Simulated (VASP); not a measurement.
VASP ran on this input.

File POSCAR:
```
GaN
1
    0.0000000000     2.3052205989     2.3052045568
    2.3051950879     0.0000000000     2.3051790609
    2.3051742440     2.3052432916     0.0000000000
Ga N
1 1
Direct
  0.0000000000   0.0000000000   0.0000000000
  0.2500000000   0.2500000000   0.2500000000
```

**INCAR**
```
SYSTEM = GaN
PREC = Accurate
ENCUT = 520
EDIFF = 1E-6
NELM = 100
ALGO = Normal
LREAL = .FALSE.
LASPH = .TRUE.
ISMEAR = 0
SIGMA = 0.05
GGA = PE
LMAXMIX = 4
LWAVE = .FALSE.
LCHARG = .FALSE.
ISIF = 2
```

**KPOINTS**
```
Automatic mesh
0
Gamma
8 8 8
0 0 0
```

POTCAR, in this order: Ga_d N (PBE.64 set). Program: vasp_std.

**Question.** One choice in this input is risky. Which, and does it do harm here?

**Answer.** The risk: the lattice vectors carry noise near SYMPREC. Here it does no harm to the energy or pressure, but it costs symmetry: VASP finds 8 operations instead of 24, and so computes 59 irreducible k-points instead of 29. The run (PBE GGA, plane waves, VASP's PBE PAW potentials (set 64)) still converges to practically the same energy and pressure as with the exact cubic lattice vectors.
### OSZICAR
```
       N       E                     dE             d eps       ncg     rms          rms(c)
DAV:   1     0.916438436200E+02    0.91644E+02   -0.98895E+03  1598   0.240E+03
DAV:   2    -0.637016045839E+01   -0.98014E+02   -0.92530E+02  1784   0.370E+02
DAV:   3    -0.139020316544E+02   -0.75319E+01   -0.74855E+01  1709   0.903E+01
DAV:   4    -0.140311848947E+02   -0.12915E+00   -0.12905E+00  1861   0.128E+01
DAV:   5    -0.140333829083E+02   -0.21980E-02   -0.21979E-02  1700   0.147E+00    0.749E+00
DAV:   6    -0.121398330363E+02    0.18935E+01   -0.61186E+00  2371   0.464E+01    0.270E+00
DAV:   7    -0.121427785638E+02   -0.29455E-02   -0.32195E-01  1539   0.833E+00    0.175E+00
DAV:   8    -0.121400124718E+02    0.27661E-02   -0.86877E-02  1752   0.428E+00    0.908E-01
DAV:   9    -0.121337414510E+02    0.62710E-02   -0.21251E-02  2275   0.338E+00    0.245E-01
DAV:  10    -0.121341971377E+02   -0.45569E-03   -0.15455E-03  1552   0.543E-01    0.112E-01
DAV:  11    -0.121341161753E+02    0.80962E-04   -0.27725E-04  2301   0.340E-01    0.766E-03
DAV:  12    -0.121341211769E+02   -0.50016E-05   -0.26630E-05  1689   0.674E-02    0.431E-03
DAV:  13    -0.121341211462E+02    0.30762E-07   -0.97787E-07  1095   0.124E-02
   1 F= -.12134121E+02 E0= -.12134121E+02  d E =-.128170E-10
```

The compound is GaN in the zinc blende structure, a metastable form; wurtzite is the usual one. The cell was not relaxed at this level.
